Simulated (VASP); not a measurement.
# H3C2N in VASP: a series of runs, part 2 of 2

VASP 6.6.1. The steps go on from the part before.

## 3. Single point, PBE+D3(BJ)

File INCAR:

```
SYSTEM = H3C2N
PREC = Accurate
ENCUT = 520
EDIFF = 1E-7
ISMEAR = -1
SIGMA = 0.05
LREAL = Auto
LASPH = .True.
NELM = 100
ALGO = Normal
ISIF = 2
LWAVE = .False.
LCHARG = .True.
GGA = PE
IVDW = 12
LELF = .True.
LVHAR = .True.
NBANDS = 72
```

File KPOINTS:

```
regular mesh
0
Gamma
  1 1 1
  0 0 0
```

File POSCAR:

```
H3C2N
1.0
    8.3116590000      0.0000000000      0.0000000000
    0.0000000000      8.3116590000      0.0000000000
    0.0000000000      0.0000000000      8.3116590000
C N H
12 6 18
Direct
    0.9689946000      0.7809655000      0.4868149000
    0.8584206000      0.7971561000      0.6224636000
    0.6065991000      0.4922913000      0.0380832000
    0.4649453000      0.5488701000     -0.0492229000
    0.6388341000      0.0631774000      0.2358298000
    0.6497296000      0.0664093000      0.4112155000
    0.2490042000      0.4837023000      0.5476383000
    0.4097613000      0.4441774000      0.4886108000
    0.1778746000      0.9342038000      0.8525156000
    0.1506674000      0.8739631000      1.0153657000
    0.9636684000      0.4580894000      0.8292493000
    0.9570245000      0.4524714000      1.0047874000
    0.7692280000      0.8102159000      0.7318822000
    0.3506827000      0.5945084000     -0.1196469000
    0.6585183000      0.0690164000      0.5526874000
    0.5394333000      0.4122952000      0.4409973000
    0.1287213000      0.8253709000      1.1467258000
    0.9516653000      0.4479396000      1.1463821000
    0.9922859000      0.8985872000      0.4332368000
    1.0828705000      0.7295370000      0.5272541000
    0.9170830000      0.7022890000      0.3953647000
    0.7097523000      0.4852738000     -0.0428990000
    0.6352282000      0.5748902000      0.1360921000
    0.5840359000      0.3730861000      0.0883720000
    0.5379112000      0.1368937000      0.1954760000
    0.7494444000      0.1101256000      0.1828281000
    0.6207459000     -0.0599791000      0.1939580000
    0.1603333000      0.4662187000      0.4523505000
    0.2178926000      0.4064107000      0.6491568000
    0.2448384000      0.6089525000      0.5869192000
    0.1305477000      1.0561667000      0.8409753000
    0.3064694000      0.9359702000      0.8259038000
    0.1175839000      0.8569218000      0.7651057000
    0.9601408000      0.5826843000      0.7878777000
    1.0746183000      0.4023635000      0.7864393000
    0.8613687000      0.3935522000      0.7780861000
```

Potentials or basis: VASP PAW PBE potentials, release 64 (C, N, H).

Command:

```sh
$ cat potpaw_PBE.64/C/POTCAR potpaw_PBE.64/N/POTCAR potpaw_PBE.64/H/POTCAR > POTCAR
$ mpirun -np 1 vasp_gam > vasp.out
```

OUTCAR:

```text
SYSTEM = H3C2N
   PREC = Accurate
   ENCUT = 520
   EDIFF = 1E-7
   ISMEAR = -1
   LREAL = Auto
   LASPH = .True.
   NELM = 100
   ISIF = 2
   GGA = PE
   IVDW = 12
 IVDW          = 12

 ion  position               nearest neighbor table
   1  0.969  0.781  0.487-  20 1.09  21 1.09  19 1.09   2 1.46
   2  0.858  0.797  0.622-  13 1.18   1 1.46
   3  0.607  0.492  0.038-  24 1.09  22 1.09  23 1.09   4 1.46
   4  0.465  0.549  0.951-  14 1.18   3 1.46
   5  0.639  0.063  0.236-  26 1.09  25 1.09  27 1.09   6 1.46
   6  0.650  0.066  0.411-  15 1.18   5 1.46
   7  0.249  0.484  0.548-  29 1.09  30 1.09  28 1.09   8 1.46
   8  0.410  0.444  0.489-  16 1.18   7 1.46
   9  0.178  0.934  0.853-  32 1.09  31 1.09  33 1.09  10 1.46
  10  0.151  0.874  0.015-  17 1.18   9 1.46
  11  0.964  0.458  0.829-  34 1.09  36 1.09  35 1.09  12 1.46
  12  0.957  0.452  0.005-  18 1.18  11 1.46
  13  0.769  0.810  0.732-   2 1.18
  14  0.351  0.595  0.880-   4 1.18
  15  0.659  0.069  0.553-   6 1.18
  16  0.539  0.412  0.441-   8 1.18
  17  0.129  0.825  0.147-  10 1.18
[... 17 lines left out ...]
  35  0.075  0.402  0.786-  11 1.09
  36  0.861  0.394  0.778-  11 1.09

  LATTYP: Found a simple cubic cell.
 ALAT       =     8.3116590000

[... 233 lines left out ...]
  band No.  band energies     occupation
      1     -19.8215      2.00000
      2     -19.7140      2.00000
      3     -19.6115      2.00000
      4     -19.5899      2.00000
      5     -19.5665      2.00000
      6     -19.2912      2.00000
[... 52 lines left out ...]
     59       2.6865      0.00000
     60       2.7419      0.00000
 [bands above 60 left out]

------------------------ aborting loop because EDIFF is reached ----------------------------------------

 Edisp (eV)   -1.48427

 E8    (eV) :    -0.3564

  FORCE on cell =-STRESS in cart. coord.  units (eV):
  Direction    XX          YY          ZZ          XY          YZ          ZX
  --------------------------------------------------------------------------------------
  -------------------------------------------------------------------------------------
  Total      -0.97726     1.98298    -6.99794    -0.44963    -0.11428     1.16894
  in kB      -2.72684     5.53306   -19.52620    -1.25459    -0.31887     3.26167
  external pressure =       -5.57 kB  Pullay stress =        0.00 kB

 VOLUME and BASIS-vectors are now :
 -----------------------------------------------------------------------------
  energy-cutoff  :      520.00
  volume of cell :      574.20
      direct lattice vectors                 reciprocal lattice vectors
     8.311659000  0.000000000  0.000000000     0.120312924  0.000000000  0.000000000
     0.000000000  8.311659000  0.000000000     0.000000000  0.120312924  0.000000000
     0.000000000  0.000000000  8.311659000     0.000000000  0.000000000  0.120312924

 POSITION                                       TOTAL-FORCE (eV/Angst)
 -----------------------------------------------------------------------------------
      8.05395      6.49112      4.04624        -0.584859      0.204077      0.415189
      7.13490      6.62569      5.17371        -0.760452      0.006064      0.911171
      5.04184      4.09176      0.31653        -0.759127      0.275885     -0.419289
      3.86447      4.56202      7.90254        -0.935116      0.340625     -0.542446
      5.30977      0.52511      1.96014         0.056311     -0.078600      0.469536
      5.40033      0.55197      3.41788         0.043256      0.086378      1.194505
[... 28 lines left out ...]
      0.62020      3.34431      6.53662        -0.027714     -0.064745      0.209635
      7.15940      3.27107      6.46719        -0.186832     -0.129116     -0.168745
 -----------------------------------------------------------------------------------
    total drift:                               -0.023579     -0.017911      0.029103

  FREE ENERGIE OF THE ION-ELECTRON SYSTEM (eV)
  ---------------------------------------------------
  free  energy   TOTEN  =      -221.5550253427 eV

  energy  without entropy=     -221.5550253426  energy(sigma->0) =     -221.55502534
```

stdout:

```text
POSCAR found type information on POSCAR C N H
 POSCAR found :  3 types and      36 ions
 scaLAPACK will be used
 LDA part: xc-table for (Slater+PW92), standard interpolation
 POSCAR, INCAR and KPOINTS ok, starting setup
 FFT: planning ... GRIDC
 FFT: planning ... GRID_SOFT
 FFT: planning ... GRID
 WAVECAR not read
 entering main loop
```

It took 84 s on 1 thread of Intel Xeon Platinum 8559C (Emerald Rapids), shared host; peak memory 0.55 GiB.

Results:

- Free energy: -221.5550 eV
- Pressure: -0.6 GPa
- Largest force: 1.675 eV/Å
- Band gap on the k mesh: 5.52 eV, direct
- Dispersion energy per atom: -0.041 eV

Forces on the atoms (eV/Å):
```
C   -0.585  0.204  0.415
C   -0.760  0.006  0.911
C   -0.759  0.276 -0.419
C   -0.935  0.341 -0.542
C    0.056 -0.079  0.470
C    0.043  0.086  1.195
C    0.521 -0.291 -0.456
C    1.031 -0.195 -0.374
C    0.019 -0.092  0.420
C   -0.191 -0.413  1.100
C    0.032 -0.132  0.607
C    0.442 -0.089  1.216
N    1.068 -0.435 -0.878
N    1.236 -0.526  0.777
N   -0.216  0.253 -1.642
N   -1.383  0.479  0.397
N    0.262  0.632 -1.396
N    0.223 -0.040 -1.425
H    0.040  0.128 -0.120
H   -0.011  0.082 -0.092
H    0.001 -0.134 -0.175
H   -0.315  0.114 -0.038
H    0.059  0.020  0.133
H    0.000 -0.058  0.100
H   -0.173  0.091  0.015
H    0.192  0.088 -0.065
H   -0.029 -0.190 -0.103
H   -0.131 -0.083 -0.268
H    0.239 -0.004 -0.037
H    0.233 -0.045  0.190
H   -0.144  0.177 -0.003
H    0.223 -0.055 -0.025
H   -0.029 -0.035  0.029
H   -0.044  0.111  0.045
H   -0.028 -0.065  0.210
H   -0.187 -0.129 -0.169
```

Stress tensor (GPa, compression positive):
```
-0.27 -0.13  0.33
-0.13  0.55 -0.03
 0.33 -0.03 -1.95
```

Levels at points of the mesh, in eV from the valence-band top:
```csv
k point,band 46,band 47,band 48,band 49,band 50,band 51
"(0.00, 0.00, 0.00)",-0.62,-0.56,0.00,5.52,5.88,6.18
```

Caveat: the standard files for N, O and F lose accuracy on very short bonds.
